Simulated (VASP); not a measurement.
OSZICAR of a VASP run on KSrTaTiO6:

File OSZICAR:
```
       N       E                     dE             d eps       ncg     rms          rms(c)
DAV:   1    -0.158722358689E+03   -0.15872E+03   -0.85448E-05  3316   0.560E-02    0.811E-02
DAV:   2    -0.158735524610E+03   -0.13166E-01   -0.29338E-03  3500   0.382E-01    0.117E+00
DAV:   3    -0.158719934440E+03    0.15590E-01   -0.25216E-03  3372   0.380E-01    0.912E-02
DAV:   4    -0.158722107686E+03   -0.21732E-02   -0.55377E-04  2796   0.912E-02    0.187E-02
DAV:   5    -0.158722188779E+03   -0.81092E-04   -0.36332E-05  2668   0.252E-02    0.565E-03
DAV:   6    -0.158722191337E+03   -0.25584E-05   -0.36650E-06  2400   0.637E-03    0.411E-03
DAV:   7    -0.158722191350E+03   -0.13295E-07   -0.83100E-07  1636   0.332E-03
   1 F= -.15872219E+03 E0= -.15872233E+03  d E =0.412300E-03
```

Problem. Which electronic solver shows in the log?

Solution. It is blocked Davidson (ALGO = Normal, or the opening steps of other solvers). The INCAR had ALGO = Normal.

Problem. Can the final energy be trusted as converged?

Solution. The calculation finished and met its thresholds. It stopped with EDIFF = 1E-6, NELM = 100 (PBE GGA, plane waves, VASP's PBE PAW potentials (set 64)).

The cell is a stack of two materials on one in-plane lattice.
